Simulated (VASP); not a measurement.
These are RPBE GGA, VASP's PBE PAW potentials (set 64) (plane waves; VASP) values and carry that method's errors.

VASP ran on this input.

INCAR:
```
ISIF = 4
ALGO = Normal   ! blocked Davidson
NSW = 30   ! most ionic steps
LWAVE = .FALSE.
LMAXMIX = 4   ! l cut-off of mixed one-centre charges
IBRION = 2   ! conjugate gradients
SYSTEM = Mg3Sb2
LREAL = .FALSE.   ! projection in real space or not
LCHARG = .FALSE.
PREC = Accurate
EDIFFG = -0.01   ! ionic stop
GGA = RP   ! RPBE
ENCUT = 520   ! plane-wave cut-off (eV)
LASPH = .TRUE.   ! aspherical one-centre terms
SIGMA = 0.05
EDIFF = 1E-7
ISMEAR = 0
NELM = 100
```

**KPOINTS**
```
Regular mesh
0
G
6 6 3
```

### POSCAR
```
Mg3Sb2
1
    2.2773432113    -3.9444743129     0.0000000000
    2.2773432113     3.9444743129     0.0000000000
    0.0000000000     0.0000000000     7.1768604572
Mg Sb
3 2
Direct
  0.0000000000   0.0000000000   0.0000000000
  0.3333330000   0.6666670000   0.6337663367
  0.6666670000   0.3333330000   0.3662336633
  0.3333330000   0.6666670000   0.2269570695
  0.6666670000   0.3333330000   0.7730429305
```

POTCAR, in this order: Mg Sb (PBE.64 set). Program: vasp_std.

The resulting files:

**OSZICAR**
```
       N       E                     dE             d eps       ncg     rms          rms(c)
DAV:   1     0.507813139216E+02    0.50781E+02   -0.51754E+03   408   0.101E+03
DAV:   2    -0.986685485378E+01   -0.60648E+02   -0.55583E+02   508   0.139E+02
DAV:   3    -0.137806856175E+02   -0.39138E+01   -0.37798E+01   520   0.373E+01
DAV:   4    -0.138546421141E+02   -0.73956E-01   -0.73886E-01   484   0.555E+00
DAV:   5    -0.138557565993E+02   -0.11145E-02   -0.11141E-02   504   0.841E-01    0.458E+00
DAV:   6    -0.134174873750E+02    0.43827E+00   -0.60542E-01   452   0.367E+00    0.292E+00
DAV:   7    -0.133264480119E+02    0.91039E-01   -0.49437E-01   496   0.349E+00    0.107E+00
DAV:   8    -0.133278874448E+02   -0.14394E-02   -0.25126E-02   432   0.100E+00    0.538E-02
DAV:   9    -0.133279847106E+02   -0.97266E-04   -0.53185E-04   512   0.179E-01    0.306E-02
DAV:  10    -0.133281453572E+02   -0.16065E-03   -0.25693E-04   444   0.101E-01    0.861E-03
DAV:  11    -0.133281641311E+02   -0.18774E-04   -0.34969E-05   464   0.366E-02    0.828E-03
DAV:  12    -0.133281671880E+02   -0.30569E-05   -0.71467E-06   448   0.165E-02    0.602E-03
DAV:  13    -0.133281682353E+02   -0.10473E-05   -0.12954E-06   476   0.677E-03    0.612E-04
DAV:  14    -0.133281683049E+02   -0.69613E-07   -0.36456E-07   448   0.358E-03
   1 F= -.13328168E+02 E0= -.13328168E+02  d E =-.133282E+02
       N       E                     dE             d eps       ncg     rms          rms(c)
DAV:   1    -0.133303096355E+02   -0.21414E-02   -0.35363E-02   436   0.123E+00    0.327E-02
DAV:   2    -0.133304121422E+02   -0.10251E-03   -0.17303E-03   452   0.271E-01    0.132E-02
DAV:   3    -0.133303987424E+02    0.13400E-04   -0.61124E-05   500   0.547E-02    0.531E-03
DAV:   4    -0.133303992211E+02   -0.47872E-06   -0.10351E-05   476   0.208E-02    0.291E-03
DAV:   5    -0.133303986652E+02    0.55594E-06   -0.63888E-07   504   0.550E-03    0.681E-04
DAV:   6    -0.133303986207E+02    0.44500E-07   -0.51926E-08   256   0.155E-03
   2 F= -.13330399E+02 E0= -.13330398E+02  d E =-.223032E-02
       N       E                     dE             d eps       ncg     rms          rms(c)
DAV:   1    -0.133319877857E+02   -0.15891E-02   -0.17704E-01   436   0.276E+00    0.715E-02
DAV:   2    -0.133325065945E+02   -0.51881E-03   -0.86562E-03   460   0.605E-01    0.298E-02
DAV:   3    -0.133324450683E+02    0.61526E-04   -0.30324E-04   488   0.122E-01    0.123E-02
DAV:   4    -0.133324488967E+02   -0.38284E-05   -0.51377E-05   468   0.464E-02    0.687E-03
DAV:   5    -0.133324479311E+02    0.96561E-06   -0.33936E-06   508   0.125E-02    0.157E-03
DAV:   6    -0.133324478776E+02    0.53544E-07   -0.30235E-07   440   0.360E-03
   3 F= -.13332448E+02 E0= -.13332447E+02  d E =-.427957E-02
       N       E                     dE             d eps       ncg     rms          rms(c)
DAV:   1    -0.133327508013E+02   -0.30287E-03   -0.41519E-03   436   0.377E-01    0.279E-02
DAV:   2    -0.133327186301E+02    0.32171E-04   -0.12349E-04   492   0.776E-02    0.160E-02
DAV:   3    -0.133327004206E+02    0.18210E-04   -0.43105E-05   496   0.350E-02    0.280E-03
DAV:   4    -0.133327003136E+02    0.10693E-06   -0.38603E-06   452   0.125E-02    0.116E-03
DAV:   5    -0.133327003206E+02   -0.69721E-08   -0.23003E-07   436   0.311E-03
   4 F= -.13332700E+02 E0= -.13332699E+02  d E =-.252443E-03
       N       E                     dE             d eps       ncg     rms          rms(c)
DAV:   1    -0.133327509506E+02   -0.50637E-04   -0.12307E-03   436   0.205E-01    0.152E-02
DAV:   2    -0.133327414899E+02    0.94607E-05   -0.36416E-05   492   0.422E-02    0.865E-03
DAV:   3    -0.133327360712E+02    0.54187E-05   -0.12552E-05   496   0.189E-02    0.153E-03
DAV:   4    -0.133327360297E+02    0.41455E-07   -0.11428E-06   452   0.677E-03    0.639E-04
DAV:   5    -0.133327360223E+02    0.73992E-08   -0.62736E-08   284   0.171E-03
   5 F= -.13332736E+02 E0= -.13332734E+02  d E =-.288145E-03
       N       E                     dE             d eps       ncg     rms          rms(c)
DAV:   1    -0.133328103919E+02   -0.74362E-04   -0.52363E-04   472   0.149E-01    0.114E-02
DAV:   2    -0.133328044116E+02    0.59803E-05   -0.15767E-05   472   0.280E-02    0.667E-03
DAV:   3    -0.133328010270E+02    0.33846E-05   -0.90706E-06   500   0.164E-02    0.927E-04
DAV:   4    -0.133328010929E+02   -0.65887E-07   -0.65385E-07   416   0.494E-03
   6 F= -.13332801E+02 E0= -.13332800E+02  d E =-.650705E-04
```

File OUTCAR:
```
------------------------ aborting loop because EDIFF is reached ----------------------------------------
  FORCE on cell =-STRESS in cart. coord.  units (eV):
  Direction    XX          YY          ZZ          XY          YZ          ZX
  --------------------------------------------------------------------------------------
  Total        2.1362087      2.1362089      2.1803424      0.0000000      0.0000000      0.0000000
  in kB       26.5443526     26.5443556     27.0927549      0.0000000      0.0000000      0.0000000
  external PRESSURE =      26.7271544 kB  Pullay stress =       0.0000000 kB
  volume of cell :      128.94
      direct lattice vectors                 reciprocal lattice vectors
     2.277588059 -3.944898461  0.000000000     0.219530480 -0.126745975  0.000000000
     2.277588059  3.944898461 -0.000000000     0.219530480  0.126745975 -0.000000000
    -0.000000000  0.000000000  7.175317363     0.000000000  0.000000000  0.139366658
 POSITION                                       TOTAL-FORCE (eV/Angst)
 -----------------------------------------------------------------------------------
      0.00000      0.00000     -0.00000         0.000000      0.000000      0.000000
      2.27759      1.31497      4.53626         0.000000     -0.000000     -0.008098
      2.27759     -1.31497      2.63906        -0.000000      0.000000      0.008098
      2.27759      1.31497      1.60220        -0.000000     -0.000000      0.002393
      2.27759     -1.31497      5.57312        -0.000000      0.000000     -0.002393
 -----------------------------------------------------------------------------------
    total drift:                                0.000000      0.000000      0.000000
  FREE ENERGIE OF THE ION-ELECTRON SYSTEM (eV)
  ---------------------------------------------------
  free  energy   TOTEN  =       -13.3328010929 eV

  energy  without entropy=      -13.3327979411  energy(sigma->0) =      -13.33279952

 reached required accuracy - stopping structural energy minimisation
```
(Selected blocks of OUTCAR.)

### CONTCAR
```
Mg3Sb2
   1.00000000000000
     2.2775880591450708   -3.9448984609395108    0.0000000000000000
     2.2775880591450708    3.9448984609395108   -0.0000000000000000
    -0.0000000000000000    0.0000000000000000    7.1753173626962310
  Mg              Sb
     3     2
Direct
     0.0000000000000000    0.0000000000000000    0.0000000000000000
     0.3333330000000032    0.6666669999999968    0.6322031819887752
     0.6666669999999968    0.3333330000000032    0.3677968180112248
     0.3333330000000032    0.6666669999999968    0.2232933142611328
     0.6666669999999968    0.3333330000000032    0.7767066857388673
```

The compound is Mg3Sb2 in the a-la2o3 structure. This cell is one point of a volume scan, at 0.94 of the reference volume. Symmetry was kept, so distortions that lower it aren't found.
